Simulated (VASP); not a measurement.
# CaSb2: structure and properties in VASP, part 3 of 6

How well does rev-vdW-DF2 reproduce what experiment finds for CaSb2? The cell is relaxed first, and properties follow on it. The start is a computed cell from the Materials Project.

VASP 6.6.1, plane waves and PAW; the level of theory is named at each step.

So far. Step 3 (Second relaxation): It ends with a largest force of 0.009 eV/Å and a pressure of -0.02 GPa. The volume moved by under 0.01 %: the run met its threshold at the first step. Step 4 (Single point with fields (rev-vdW-DF2)): In this run the pressure is -0.02 GPa, small enough to go on.

**5. Bands along the symmetry lines (rev-vdW-DF2)**

Level of this step: rev-vdW-DF2; plane waves and PAW (Ca_sv, Sb) (VASP).

The mesh alone shows little of the dispersion and can miss band extrema, so KPOINTS_OPT adds a path through the symmetry points after the self-consistent cycle.

File INCAR:

```
SYSTEM = CaSb2
PREC = Accurate
ENCUT = 400
EDIFF = 1E-06
NELM = 100
ISMEAR = 0
SIGMA = 0.05
LREAL = .FALSE.
ALGO = Normal
GGA = MK
AGGAC = 0
LUSE_VDW = .TRUE.
PARAM1 = 0.1234
PARAM2 = 0.711357
ZAB_VDW = -1.8867
LASPH = .TRUE.
NBANDS = 36
LORBIT = 11
LWAVE = .FALSE.
LCHARG = .FALSE.
KPAR = 4
```

File POSCAR:

```
CaSb2
1.0
    4.6133572544      0.0000000000     -0.0372027754
    0.0000000000      4.3505645166      0.0000000000
   -2.0632943175      0.0000000000      8.4712072377
Ca Sb
2 4
Direct
    0.4132581251      0.2500000000      0.2961817888
    0.5867418749      0.7500000000      0.7038182112
    0.7904648629      0.2500000000      0.0189481984
    0.2095351371      0.7500000000      0.9810518016
    0.0497974111      0.2500000000      0.6232891444
    0.9502025889      0.7500000000      0.3767108556
```

File KPOINTS:

```
Automatic mesh
0
Gamma
5 5 3
0 0 0
```

File KPOINTS_OPT:

```
Line mode
16
Line-mode
Reciprocal
  0.00000000   0.00000000   0.00000000 GAMMA
  0.00000000   0.00000000   0.50000000 Y

  0.00000000   0.00000000   0.50000000 Y
 -0.46299122   0.00000000   0.71391175 H

 -0.46299122   0.00000000   0.71391175 H
 -0.50000000   0.00000000   0.50000000 C

 -0.50000000   0.00000000   0.50000000 C
 -0.50000000   0.50000000   0.50000000 E

 -0.50000000   0.50000000   0.50000000 E
 -0.53700878   0.50000000   0.28608825 M1

 -0.53700878   0.50000000   0.28608825 M1
 -0.50000000   0.50000000   0.00000000 A

 -0.50000000   0.50000000   0.00000000 A
 -0.50000000   0.00000000   0.00000000 X

 -0.50000000   0.00000000   0.00000000 X
 -0.53700878   0.00000000   0.28608825 H1

 -0.46299122   0.50000000   0.71391175 M
  0.00000000   0.50000000   0.50000000 D

  0.00000000   0.50000000   0.50000000 D
  0.00000000   0.50000000   0.00000000 Z

  0.00000000   0.00000000   0.50000000 Y
  0.00000000   0.50000000   0.50000000 D
```

Potentials, in the order of the species: Ca_sv and Sb (PBE family, release 64).

Run with:

```
$ mpirun -np 4 vasp_std
```

What it wrote:

```text
[... set-up lines as in an earlier step ...]
 entering main loop
       N       E                     dE             d eps       ncg     rms          rms(c)
DAV:   1     0.257907894880E+03    0.25791E+03   -0.14347E+04  1760   0.787E+02
DAV:   2     0.457034484979E+01   -0.25334E+03   -0.24604E+03  2012   0.232E+02
DAV:   3    -0.123033602996E+02   -0.16874E+02   -0.16631E+02  2528   0.500E+01
DAV:   4    -0.134746624407E+02   -0.11713E+01   -0.11579E+01  2704   0.106E+01
DAV:   5    -0.135232381474E+02   -0.48576E-01   -0.48558E-01  2320   0.186E+00    0.620E+00
DAV:   6    -0.133884274094E+02    0.13481E+00   -0.17386E-01  2328   0.215E+00    0.385E+00
DAV:   7    -0.133721150543E+02    0.16312E-01   -0.17680E-01  2204   0.211E+00    0.409E-01
DAV:   8    -0.133690494171E+02    0.30656E-02   -0.20312E-02  2220   0.745E-01    0.175E-01
DAV:   9    -0.133692398539E+02   -0.19044E-03   -0.24867E-03  2688   0.196E-01    0.739E-02
DAV:  10    -0.133693011907E+02   -0.61337E-04   -0.29867E-04  2356   0.853E-02    0.223E-02
DAV:  11    -0.133693263126E+02   -0.25122E-04   -0.37062E-05  2168   0.284E-02    0.675E-03
DAV:  12    -0.133693275335E+02   -0.12209E-05   -0.59109E-06  2240   0.909E-03    0.388E-03
DAV:  13    -0.133693275073E+02    0.26218E-07   -0.42557E-07  1152   0.373E-03
   1 F= -.13369328E+02 E0= -.13368622E+02  d E =-.141186E-02
 Start KPOINTS_OPT (optional k-point list driver)
k-point batch [1-24\176]
       N       E                     dE             ncg
DAV:   1    -0.188151441772E+03   -0.39342E+04     1728
DAV:   2    -0.640321839855E+04   -0.62151E+04     1972
DAV:   3    -0.679957418900E+04   -0.39636E+03     2620
DAV:   4    -0.682845187736E+04   -0.28878E+02     2708
DAV:   5    -0.682992797851E+04   -0.14761E+01     2316
DAV:   6    -0.682995311402E+04   -0.25136E-01     2536
DAV:   7    -0.682995361946E+04   -0.50544E-03     2356
DAV:   8    -0.682995363091E+04   -0.11453E-04     2324
DAV:   9    -0.682995363119E+04   -0.28004E-06     1504
[...]
k-point batch [169-176\176]
       N       E                     dE             ncg
DAV:   1     0.931829782371E+04   -0.60239E+04      576
DAV:   2     0.728611133135E+04   -0.20322E+04      656
DAV:   3     0.715562416314E+04   -0.13049E+03      856
DAV:   4     0.714631723752E+04   -0.93069E+01      912
DAV:   5     0.714590901175E+04   -0.40823E+00      808
DAV:   6     0.714590435699E+04   -0.46548E-02      888
DAV:   7     0.714590427180E+04   -0.85193E-04      848
DAV:   8     0.714590426992E+04   -0.18791E-05      760
DAV:   9     0.714590426986E+04   -0.52425E-07      464
```

Elapsed: 80 s, on 4 MPI ranks of Intel Xeon 6975P-C (Granite Rapids), shared host; peak memory 2.1 GiB; 5.3 min of CPU time.

From OUTCAR (step 5):

```text
   k-points           NKPTS =     24   k-points in BZ     NKDIM =     24   number of bands    NBANDS=     36

   NELECT =      40.0000    total number of electrons

 E-fermi :   6.4459

 k-point     1 :       0.0000    0.0000    0.0000
  band No.  band energies     occupation
    ...
     15       3.4368      2.00000
     16       4.1551      2.00000
     17       4.1602      2.00000
     18       4.2101      2.00000
     19       5.7744      2.00000
     20       6.7374      0.00000
     21       6.9559      0.00000
     22       7.2819      0.00000
     23       7.7445      0.00000
     24       7.8679      0.00000
    ...

Total vdW correction in eV:      7.5960931

  Total       -0.0113794     -0.0500018     -0.0028911      0.0000000      0.0000000      0.0042037
  in kB       -0.1074429     -0.4721086     -0.0272971      0.0000000      0.0000000      0.0396906
  external PRESSURE =      -0.2022828 kB  Pullay stress =       0.0000000 kB

 POSITION                                       TOTAL-FORCE (eV/Angst)
 -----------------------------------------------------------------------------------
      1.29540      1.08764      2.49364         0.005442      0.000000      0.007179
      1.25467      3.26292      5.94036        -0.005442     -0.000000     -0.007179
      3.60760      1.08764      0.13111         0.002323     -0.000000      0.004037
     -1.05754      3.26292      8.30290        -0.002323      0.000000     -0.004037
     -1.05630      1.08764      5.27816        -0.004921     -0.000000      0.004641
      3.60636      3.26292      3.15585         0.004921     -0.000000     -0.004641
 -----------------------------------------------------------------------------------
    total drift:                                0.000000     -0.000000      0.000000

  FREE ENERGIE OF THE ION-ELECTRON SYSTEM (eV)
  ---------------------------------------------------
  free  energy   TOTEN  =       -13.3693275073 eV

  energy  without entropy=      -13.3679156518  energy(sigma->0) =      -13.36862158

Total vdW correction in eV:      7.5960859

[... 9 parts as in an earlier step ...]

[... 7 further parts left out ...]
```

Spin-orbit coupling is off here; with elements this heavy it splits and shifts levels by tenths of an eV or more.

This step gave:

```yaml
scf_cycles: 13
bands: 36
pressure: -0.02023 GPa
```

Electronic bands along the path, in eV, zero at the Fermi level; # counts the bands kept:

| point | #7 | #8 | #9 | #10 | #11 | #12 | #13 | #14 |
| --- | --- | --- | --- | --- | --- | --- | --- | --- |
| Γ | -2.29 | -2.24 | -0.67 | 0.29 | 0.51 | 0.84 | 1.30 | 1.42 |
| 0.47 of the way | -2.26 | -1.65 | -0.67 | 0.13 | 0.40 | 1.00 | 1.40 | 1.68 |
| Y | -2.22 | -1.13 | -0.82 | 0.21 | 0.66 | 0.74 | 1.24 | 1.84 |
| 0.53 of the way | -2.26 | -1.90 | -0.57 | -0.06 | 0.49 | 0.66 | 1.57 | 1.82 |
| H | -1.71 | -1.30 | -1.07 | -0.09 | 0.00 | 0.37 | 0.55 | 0.93 |
| 0.47 of the way | -1.77 | -1.36 | -1.13 | -0.05 | 0.02 | 0.46 | 0.48 | 0.88 |
| C | -1.79 | -1.64 | -1.11 | -0.11 | 0.09 | 0.40 | 0.64 | 0.82 |
| 0.47 of the way | -2.90 | -2.04 | -1.35 | -1.05 | 1.01 | 1.12 | 2.31 | 2.50 |
| E | -2.91 | -2.91 | -1.85 | -1.85 | 1.40 | 1.40 | 2.44 | 2.44 |
| 0.47 of the way | -2.93 | -2.93 | -1.81 | -1.81 | 1.28 | 1.28 | 2.60 | 2.60 |
| M1 | -2.91 | -2.91 | -1.70 | -1.70 | 1.10 | 1.10 | 2.79 | 2.79 |
| 0.47 of the way | -2.83 | -2.83 | -1.58 | -1.58 | 1.07 | 1.07 | 2.41 | 2.41 |
| A | -2.77 | -2.77 | -1.54 | -1.54 | 1.17 | 1.17 | 2.10 | 2.10 |
| 0.47 of the way | -2.77 | -2.28 | -1.50 | -1.29 | 1.05 | 1.22 | 2.25 | 2.38 |
| X | -2.05 | -1.39 | -0.73 | -0.57 | -0.48 | 0.70 | 0.73 | 0.87 |
| 0.47 of the way | -1.67 | -1.49 | -0.84 | -0.43 | -0.33 | 0.59 | 0.67 | 0.90 |
| H1 | -1.71 | -1.30 | -1.07 | -0.09 | 0.00 | 0.37 | 0.55 | 0.93 |
| jump to M | -2.91 | -2.91 | -1.70 | -1.70 | 1.10 | 1.10 | 2.79 | 2.79 |
| 0.47 of the way | -2.60 | -2.60 | -1.85 | -1.85 | 1.55 | 1.55 | 2.11 | 2.11 |
| D | -1.75 | -1.75 | -1.44 | -1.44 | -0.21 | -0.21 | 1.90 | 1.90 |
| 0.47 of the way | -1.76 | -1.76 | -1.36 | -1.36 | -0.18 | -0.18 | 1.32 | 1.32 |
| Z | -1.31 | -1.31 | -0.78 | -0.78 | -0.14 | -0.14 | 0.21 | 0.21 |
| jump to Y | -2.22 | -1.13 | -0.82 | 0.21 | 0.66 | 0.74 | 1.24 | 1.84 |
| 0.47 of the way | -2.04 | -1.47 | -0.76 | -0.57 | 0.58 | 1.03 | 1.09 | 1.79 |
| D | -1.75 | -1.75 | -1.44 | -1.44 | -0.21 | -0.21 | 1.90 | 1.90 |

Of the projections kept (Ca, Sb), the largest for each band there; the rest of the weight can lie on other orbitals:

| point | #7 | #8 | #9 | #10 | #11 | #12 | #13 | #14 |
| --- | --- | --- | --- | --- | --- | --- | --- | --- |
| Γ | Sb 0.86 | Sb 0.91 | Sb 0.59 | Sb 0.64 | Sb 0.94 | Sb 0.94 | Sb 0.55 | Sb 0.63 |
| Y | Sb 0.84 | Sb 0.70 | Sb 0.79 | Sb 0.94 | Ca 0.71 | Sb 0.85 | Sb 0.90 | Sb 0.56 |
| H | Sb 0.93 | Sb 0.84 | Sb 0.91 | Sb 0.81 | Sb 0.93 | Sb 0.88 | Sb 0.69 | Sb 0.74 |
| C | Sb 0.92 | Sb 0.90 | Sb 0.89 | Sb 0.89 | Sb 0.89 | Sb 0.64 | Sb 0.72 | Sb 0.96 |
| E | Sb 0.84 | Sb 0.84 | Sb 0.78 | Sb 0.78 | Sb 0.74 | Sb 0.74 | Ca 0.61 | Ca 0.61 |
| M1 | Sb 0.83 | Sb 0.83 | Sb 0.79 | Sb 0.79 | Sb 0.73 | Sb 0.73 | Ca 0.57 | Ca 0.57 |

There is no gap at this level.

**6. Total and projected DOS (rev-vdW-DF2)**

Here the states are counted by energy and projected on the atoms. The mesh is finer than in the run before.

Changes to INCAR since step 5:

```diff
@@ -5,3 +5,3 @@
 NELM = 100
-ISMEAR = 0
+ISMEAR = -5
 SIGMA = 0.05
@@ -21 +21,2 @@
 KPAR = 4
+NEDOS = 2001
```

POSCAR is that of step 5.

File KPOINTS:

```
Automatic mesh
0
Gamma
8 8 4
0 0 0
```

Run with:

```
$ mpirun -np 4 vasp_std
```

What it wrote:

```text
[... set-up lines as in an earlier step ...]
 entering main loop
       N       E                     dE             d eps       ncg     rms          rms(c)
DAV:   1     0.258554999209E+03    0.25855E+03   -0.14301E+04  6560   0.786E+02
DAV:   2     0.438902136727E+01   -0.25417E+03   -0.24684E+03  7532   0.232E+02
DAV:   3    -0.123187072496E+02   -0.16708E+02   -0.16472E+02  9820   0.498E+01
DAV:   4    -0.134615348687E+02   -0.11428E+01   -0.11302E+01  9940   0.105E+01
DAV:   5    -0.135111067697E+02   -0.49572E-01   -0.49544E-01  8812   0.194E+00    0.622E+00
DAV:   6    -0.133734523815E+02    0.13765E+00   -0.18440E-01  8620   0.221E+00    0.386E+00
DAV:   7    -0.133635773100E+02    0.98751E-02   -0.18436E-01  8408   0.212E+00    0.451E-01
DAV:   8    -0.133563597987E+02    0.72175E-02   -0.26221E-02  8212   0.812E-01    0.196E-01
DAV:   9    -0.133570361528E+02   -0.67635E-03   -0.28920E-03  9264   0.222E-01    0.675E-02
DAV:  10    -0.133570089805E+02    0.27172E-04   -0.22332E-04  9492   0.596E-02    0.360E-02
DAV:  11    -0.133569908387E+02    0.18142E-04   -0.67196E-05  7628   0.378E-02    0.125E-02
DAV:  12    -0.133569889048E+02    0.19339E-05   -0.30099E-06  8144   0.771E-03    0.623E-03
DAV:  13    -0.133570130950E+02   -0.24190E-04   -0.11656E-06  5364   0.455E-03    0.168E-03
DAV:  14    -0.133570068254E+02    0.62696E-05   -0.24972E-07  3968   0.243E-03    0.570E-04
DAV:  15    -0.133570048526E+02    0.19728E-05   -0.42110E-08  3792   0.895E-04    0.259E-04
DAV:  16    -0.133570043150E+02    0.53757E-06   -0.92671E-09  3708   0.456E-04
   1 F= -.13357004E+02 E0= -.13357004E+02  d E =0.000000E+00
 -----------------------------------------------------------------------------
|                                                                             |
|           W    W    AA    RRRRR   N    N  II  N    N   GGGG   !!!           |
|           W    W   A  A   R    R  NN   N  II  NN   N  G    G  !!!           |
|           W    W  A    A  R    R  N N  N  II  N N  N  G       !!!           |
|           W WW W  AAAAAA  RRRRR   N  N N  II  N  N N  G  GGG   !            |
|           WW  WW  A    A  R   R   N   NN  II  N   NN  G    G                |
|           W    W  A    A  R    R  N    N  II  N    N   GGGG   !!!           |
|                                                                             |
|     Tetrahedron method does not include variations of the Fermi             |
|     occupations, so forces and stress will be inaccurate. We suggest        |
|     using a different smearing scheme ISMEAR = 1 or 2 for metals in         |
|     relaxations.                                                            |
|                                                                             |
 -----------------------------------------------------------------------------
```

Run time: 77 s. Hardware: 4 MPI ranks; peak memory 2.8 GiB; 5.1 min of CPU time.

OUTCAR, selected parts (step 6):

```text
   k-points           NKPTS =     90   k-points in BZ     NKDIM =     90   number of bands    NBANDS=     36

   NELECT =      40.0000    total number of electrons

 E-fermi :   6.4368

 k-point     1 :       0.0000    0.0000    0.0000
  band No.  band energies     occupation
    ...
     15       3.4241      2.00000
     16       4.1586      2.00000
     17       4.1729      2.00000
     18       4.2125      2.00000
     19       5.7739      2.00000
     20       6.7391     -0.12415
     21       6.9679      0.00000
     22       7.2853      0.00000
     23       7.7322      0.00000
     24       7.8741      0.00000
    ...

Total vdW correction in eV:      7.5953457

  Total       -0.0179216     -0.3576922      0.2208076      0.0000000      0.0000000     -0.0352464
  in kB       -0.1692124     -3.3772705      2.0848294      0.0000000      0.0000000     -0.3327905
  external PRESSURE =      -0.4872178 kB  Pullay stress =       0.0000000 kB

 POSITION                                       TOTAL-FORCE (eV/Angst)
 -----------------------------------------------------------------------------------
      1.29540      1.08764      2.49364         0.002138     -0.000000      0.016829
      1.25467      3.26292      5.94036        -0.002138      0.000000     -0.016829
      3.60760      1.08764      0.13111        -0.057311     -0.000000     -0.053458
     -1.05754      3.26292      8.30290         0.057311      0.000000      0.053458
     -1.05630      1.08764      5.27816        -0.005570     -0.000000     -0.016559
      3.60636      3.26292      3.15585         0.005570     -0.000000      0.016559
 -----------------------------------------------------------------------------------
    total drift:                                0.000000     -0.000000      0.000000

  FREE ENERGIE OF THE ION-ELECTRON SYSTEM (eV)
  ---------------------------------------------------
  free  energy   TOTEN  =       -13.3570043150 eV

  energy  without entropy=      -13.3570043150  energy(sigma->0) =      -13.35700432

Total vdW correction in eV:      7.5953451

[... 7 parts as in an earlier step ...]

[... 9 further parts left out ...]
```

With tetrahedra the forces and stress of a metal are not exact derivatives of the energy.

Numbers from this step:

| Quantity | Value |
| --- | --- |
| SCF cycles | 16 |
| irreducible k-points | 90 |
| free energy (TOTEN) | -13.36 eV |
| Fermi energy | 6.437 eV |
| pressure | -0.04872 GPa |
| DOS at the Fermi level | 1.315 states/eV/cell |

The density of states has structure finer than the step of the table below, so its rows give means over 0.5 eV, whole bins alone (the curve runs from -12.0 to 2.35 eV). Peaks (eV: height): total -4.35: 3.79, -2.79: 5.29, -1.54: 4.84, 1.34: 5.11; Sb p -2.79: 1.60, -2.01: 1.38, -1.54: 1.46, 1.34: 1.26; Ca d 1.34: 0.598; Sb s -10.65: 1.34, -8.86: 1.92, -8.40: 1.59, -7.70: 1.36; Ca s -4.42: 0.0816, 1.34: 0.0495.

States under -12.0 eV and over 2.3 eV are left out. The density of states by energy, zero at the Fermi level; means over each step; values in states/eV/cell:

| energy (eV) | total | Sb p | Ca d | Sb s | Ca s | Ca p |
| --- | --- | --- | --- | --- | --- | --- |
| -11.5 | 0.724 | 0.00554 | 4.4e-5 | 0.355 | 0.00385 | 0.00263 |
| -11.0 | 1.74 | 0.0238 | 0.00143 | 0.871 | 0.00588 | 0.0117 |
| -10.5 | 2.52 | 0.0486 | 0.00483 | 1.30 | 0.00505 | 0.0162 |
| -10.0 | 2.12 | 0.0471 | 0.00570 | 1.11 | 0.00292 | 0.0121 |
| -9.5 | 0.939 | 0.0202 | 0.00413 | 0.507 | 6.2e-4 | 0.00393 |
| -9.0 | 2.48 | 0.0514 | 0.00964 | 1.38 | 0.00177 | 0.00978 |
| -8.5 | 2.47 | 0.0535 | 0.0110 | 1.39 | 0.00362 | 0.00913 |
| -8.0 | 1.75 | 0.0376 | 0.00793 | 1.03 | 0.00282 | 0.00534 |
| -7.5 | 0.840 | 0.0216 | 0.00272 | 0.503 | 0.00101 | 0.00237 |
| -7.0 | 0.353 | 0.00791 | 0.00147 | 0.224 | 1.1e-4 | 4.5e-4 |
| -6.5 | 0.0305 | 4.6e-4 | 9.9e-5 | 0.0202 | 0 | 0 |
| -6.0 | 0 | 0 | 0 | 0 | 0 | 0 |
| -5.5 | 0 | 0 | 0 | 0 | 0 | 0 |
| -5.0 | 0.505 | 0.150 | 0.00417 | 0.00603 | 0.00404 | 0.00253 |
| -4.5 | 2.77 | 0.755 | 0.0280 | 0.0514 | 0.0486 | 0.0150 |
| -4.0 | 3.16 | 0.880 | 0.0327 | 0.0873 | 0.0446 | 0.0265 |
| -3.5 | 3.49 | 1.01 | 0.0456 | 0.0901 | 0.0336 | 0.0422 |
| -3.0 | 4.08 | 1.24 | 0.0816 | 0.0973 | 0.0228 | 0.0460 |
| -2.5 | 4.18 | 1.24 | 0.120 | 0.109 | 0.0212 | 0.0536 |
| -2.0 | 4.08 | 1.23 | 0.167 | 0.121 | 0.0149 | 0.0392 |
| -1.5 | 4.15 | 1.25 | 0.234 | 0.124 | 0.0102 | 0.0310 |
| -1.0 | 3.31 | 0.993 | 0.234 | 0.0862 | 0.00820 | 0.0181 |
| -0.5 | 1.61 | 0.495 | 0.122 | 0.0455 | 0.00352 | 0.00774 |
| 0.0 | 1.59 | 0.456 | 0.122 | 0.0724 | 0.00820 | 0.00815 |
| 0.5 | 3.30 | 0.862 | 0.355 | 0.135 | 0.0185 | 0.0165 |
| 1.0 | 4.07 | 1.05 | 0.442 | 0.154 | 0.0338 | 0.0240 |
| 1.5 | 3.34 | 0.817 | 0.416 | 0.105 | 0.0369 | 0.0225 |
| 2.0 | 3.13 | 0.541 | 0.615 | 0.0855 | 0.0673 | 0.0212 |

Force by atom:

| atom | x (eV/Å) | y (eV/Å) | z (eV/Å) | size |
| --- | --- | --- | --- | --- |
| Ca1 | 0.0021 | 0.0000 | 0.0168 | 0.0170 |
| Ca2 | -0.0021 | 0.0000 | -0.0168 | 0.0170 |
| Sb3 | -0.0573 | 0.0000 | -0.0535 | 0.0784 |
| Sb4 | 0.0573 | 0.0000 | 0.0535 | 0.0784 |
| Sb5 | -0.0056 | 0.0000 | -0.0166 | 0.0175 |
| Sb6 | 0.0056 | 0.0000 | 0.0166 | 0.0175 |

The finer mesh and the other smearing move the Fermi level by -0.01 eV from the 5×5×3 run, a small shift, which tests the Fermi level alone. Of the states within 0.3 eV of the Fermi level, the largest shares in the PAW spheres are Sb p 29 % and Ca d 8 %. The rest lies in smaller channels or between the spheres.

(Part 3 of 6 ends here.)

[Lines on the potential files, build, host, timing and source positions are cut from VASP's logs without a mark.]

[Logs are printed without paths, hosts, clocks, repeated set-up lines and the standing remarks that a program may print on its own settings, such as how far it seeks lower states.]

[Hosts, paths, dates, database ids (printed as entryN), source tags and the programs' standing remarks are cut or masked in the printed files.]

[A measured line is paired with the nearest computed mode of its activity, which favours agreement.]

[In band tables of VASP the shares of atoms and orbitals are scaled to a sum of 1 inside the atoms' spheres.]
